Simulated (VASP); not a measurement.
The cell holds one Ta (bcc) (211) slab, with vacuum along c, ions free to move until forces fall under 0.03 eV/Å, no reconstruction beyond this cell, dipole correction on.

Data:

```
CELL_PARAMETERS angstrom
      2.87488     0.00000     0.00000
      0.00000     4.69467     0.00000
      0.00000     0.00000    24.57586
ATOMIC_POSITIONS crystal
  Ta 0.43933 0.50000 0.34117
  Ta 0.86144 0.00000 0.38771
  Ta 0.15704 0.50000 0.44515
  Ta 0.50000 0.00000 0.50000
  Ta 0.84296 0.50000 0.55485
  Ta 0.13856 0.00000 0.61229
  Ta 0.56067 0.50000 0.65883
```

The numbers are results of PBE GGA, VASP's PBE PAW potentials (set 64) (plane waves; VASP 6.6.1), not measurements. Run with 400 eV cut-off, 10×6×1 Γ-centred mesh, first-order Methfessel-Paxton smearing of 0.10 eV, potentials Ta_pv.

Slab and bulk use different k-meshes, so the surface energy is good to a few per cent at best. Unless said otherwise, spin-orbit coupling is left out, though it shifts the bands of the heavy elements here.

Predict its surface energy, work function, band gap (on the k-mesh).

```
Property                                                     Value
------------------------  ----------------------------------------
surface energy                                           2.73 J/m²
work function                                              3.99 eV
band gap (on the k-mesh)  none (metal, semimetal or under 0.01 eV)
```

The cell is a thin slab with vacuum, built from Ta (bcc): (211) face.
